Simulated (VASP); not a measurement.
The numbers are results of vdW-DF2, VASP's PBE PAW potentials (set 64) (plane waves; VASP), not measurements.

VASP ran on this input.

KPOINTS:
```
kpoints
0
gamma
  13 13 13
```

File POSCAR:
```
NbC
1
    0.0000000000     2.2350000000     2.2350000000
    2.2350000000     0.0000000000     2.2350000000
    2.2350000000     2.2350000000     0.0000000000
Nb C
1 1
Direct
  0.0000000000   0.0000000000   0.0000000000
  0.5000000000   0.5000000000   0.5000000000
```

INCAR:
```
! general
SYSTEM   = NbC
PREC     = Accurate
ENCUT    = 520
LREAL    = .FALSE.
LASPH    = .TRUE.

! electronic loop
EDIFF    = 1E-6
NELM     = 100
ALGO     = Normal
LMAXMIX  = 4

! smearing
ISMEAR   = 1
SIGMA    = 0.1

! functional
GGA      = ML
LUSE_VDW = .TRUE.
AGGAC    = 0.0
ZAB_VDW  = -1.8867

! ions
IBRION   = 2
NSW      = 60
ISIF     = 3
EDIFFG   = -0.01

! output
LWAVE    = .FALSE.
LCHARG   = .FALSE.
```

POTCAR, in this order: Nb_sv C (PBE.64 set). Program: vasp_std.

Output

**OSZICAR**
```
       N       E                     dE             d eps       ncg     rms          rms(c)
DAV:   1     0.160440598668E+03    0.16044E+03   -0.93293E+03  2024   0.142E+03
DAV:   2    -0.895977965569E+01   -0.16940E+03   -0.16264E+03  2276   0.504E+02
DAV:   3    -0.189197445069E+02   -0.99600E+01   -0.94337E+01  2992   0.963E+01
DAV:   4    -0.194972395712E+02   -0.57750E+00   -0.56928E+00  2992   0.234E+01
DAV:   5    -0.195188313505E+02   -0.21592E-01   -0.21543E-01  3200   0.376E+00    0.143E+01
DAV:   6    -0.149372758716E+02    0.45816E+01   -0.26827E+01  3040   0.431E+01    0.435E+00
DAV:   7    -0.147162487931E+02    0.22103E+00   -0.13438E+00  3004   0.125E+01    0.251E+00
DAV:   8    -0.147358001569E+02   -0.19551E-01   -0.11234E-01  3188   0.433E+00    0.102E+00
DAV:   9    -0.147335646650E+02    0.22355E-02   -0.11664E-02  2976   0.133E+00    0.239E-01
DAV:  10    -0.147342875482E+02   -0.72288E-03   -0.18290E-03  2524   0.514E-01    0.106E-01
DAV:  11    -0.147342460943E+02    0.41454E-04   -0.12682E-04  2996   0.131E-01    0.208E-02
DAV:  12    -0.147342553542E+02   -0.92599E-05   -0.44610E-05  2640   0.816E-02    0.138E-02
DAV:  13    -0.147342551892E+02    0.16499E-06   -0.25159E-06  2140   0.193E-02
   1 F= -.14734255E+02 E0= -.14734357E+02  d E =-.147343E+02
       N       E                     dE             d eps       ncg     rms          rms(c)
DAV:   1    -0.191149556494E+02   -0.43807E+01   -0.14821E+02  2208   0.187E+02    0.132E+01
DAV:   2    -0.159581344196E+02    0.31568E+01   -0.28470E+01  3300   0.662E+01    0.838E+00
DAV:   3    -0.146480205607E+02    0.13101E+01   -0.37437E+00  2672   0.121E+01    0.367E+00
DAV:   4    -0.144640279746E+02    0.18399E+00   -0.15663E+00  3136   0.121E+01    0.129E+00
DAV:   5    -0.144979562725E+02   -0.33928E-01   -0.65043E-02  2620   0.214E+00    0.826E-01
DAV:   6    -0.145459622189E+02   -0.48006E-01   -0.10404E-01  3624   0.208E+00    0.378E-01
DAV:   7    -0.145478091665E+02   -0.18469E-02   -0.28425E-03  2540   0.514E-01    0.178E-01
DAV:   8    -0.145479469240E+02   -0.13776E-03   -0.87786E-04  3896   0.368E-01    0.613E-02
DAV:   9    -0.145479351416E+02    0.11782E-04   -0.41102E-05  3184   0.656E-02    0.331E-02
DAV:  10    -0.145479201853E+02    0.14956E-04   -0.17044E-05  3596   0.500E-02    0.533E-03
DAV:  11    -0.145479208476E+02   -0.66233E-06   -0.58268E-07  1492   0.998E-03
   2 F= -.14547921E+02 E0= -.14547904E+02  d E =0.186334E+00
       N       E                     dE             d eps       ncg     rms          rms(c)
DAV:   1    -0.168769623823E+02   -0.23290E+01   -0.65809E+01  2072   0.123E+02    0.115E+01
DAV:   2    -0.150421249335E+02    0.18348E+01   -0.47959E+00  2692   0.331E+01    0.380E+00
DAV:   3    -0.147602693661E+02    0.28186E+00   -0.12934E+00  3340   0.113E+01    0.158E+00
DAV:   4    -0.147871826752E+02   -0.26913E-01   -0.11421E-01  3612   0.318E+00    0.126E+00
DAV:   5    -0.148160942640E+02   -0.28912E-01   -0.40905E-02  3592   0.143E+00    0.316E-01
DAV:   6    -0.148193836906E+02   -0.32894E-02   -0.10594E-02  3756   0.941E-01    0.810E-02
DAV:   7    -0.148193031344E+02    0.80556E-04   -0.47492E-04  2720   0.191E-01    0.268E-02
DAV:   8    -0.148192987004E+02    0.44340E-05   -0.75798E-05  3720   0.814E-02    0.947E-03
DAV:   9    -0.148193013042E+02   -0.26038E-05   -0.16144E-06  1764   0.186E-02    0.259E-03
DAV:  10    -0.148193034573E+02   -0.21531E-05   -0.47322E-07  1332   0.899E-03    0.208E-03
DAV:  11    -0.148193029557E+02    0.50165E-06   -0.19951E-07  1196   0.612E-03
   3 F= -.14819303E+02 E0= -.14819378E+02  d E =-.850478E-01
       N       E                     dE             d eps       ncg     rms          rms(c)
DAV:   1    -0.148201099003E+02   -0.80644E-03   -0.22838E-02  2136   0.236E+00    0.204E-01
DAV:   2    -0.148195207577E+02    0.58914E-03   -0.21544E-03  2716   0.689E-01    0.753E-02
DAV:   3    -0.148194094901E+02    0.11127E-03   -0.31340E-04  3212   0.167E-01    0.237E-02
DAV:   4    -0.148194121344E+02   -0.26443E-05   -0.94166E-05  3656   0.981E-02    0.235E-02
DAV:   5    -0.148194187496E+02   -0.66152E-05   -0.36282E-06  2440   0.192E-02    0.137E-02
DAV:   6    -0.148194278801E+02   -0.91305E-05   -0.18548E-05  3316   0.294E-02    0.344E-03
DAV:   7    -0.148194271012E+02    0.77881E-06   -0.39548E-07  1184   0.676E-03
   4 F= -.14819427E+02 E0= -.14819503E+02  d E =-.851719E-01
```

OUTCAR:
```
------------------------ aborting loop because EDIFF is reached ----------------------------------------
  FORCE on cell =-STRESS in cart. coord.  units (eV):
  Direction    XX          YY          ZZ          XY          YZ          ZX
  --------------------------------------------------------------------------------------
  Total       -0.0097013     -0.0097013     -0.0097013      0.0000000      0.0000000      0.0000000
  in kB       -0.6522676     -0.6522676     -0.6522676      0.0000000      0.0000000      0.0000000
  external PRESSURE =      -0.6522676 kB  Pullay stress =       0.0000000 kB
  volume of cell :       23.83
      direct lattice vectors                 reciprocal lattice vectors
     0.000000000  2.283993570  2.283993570    -0.218914802  0.218914802  0.218914802
     2.283993570 -0.000000000  2.283993570     0.218914802 -0.218914802  0.218914802
     2.283993570  2.283993570  0.000000000     0.218914802  0.218914802 -0.218914802
  FREE ENERGIE OF THE ION-ELECTRON SYSTEM (eV)
  ---------------------------------------------------
  free  energy   TOTEN  =       -14.8194271012 eV

  energy  without entropy=      -14.8196556778  energy(sigma->0) =      -14.81950329

 reached required accuracy - stopping structural energy minimisation
```
(Selected blocks of OUTCAR.)

**CONTCAR**
```
NbC
   1.00000000000000
     0.0000000000000000    2.2839935700662206    2.2839935700662206
     2.2839935700662206   -0.0000000000000000    2.2839935700662206
     2.2839935700662206    2.2839935700662206    0.0000000000000000
  Nb              C
     1     1
Direct
     0.0000000000000000    0.0000000000000000    0.0000000000000000
     0.5000000000000000    0.5000000000000000    0.5000000000000000
```

Energy and stress use the plane-wave basis of the starting cell.

The compound is NbC in the rock salt structure. This run relaxes it. Symmetry was kept, so distortions that lower it aren't found. The electron count is odd and the run is not spin-polarised, which forces a metal.
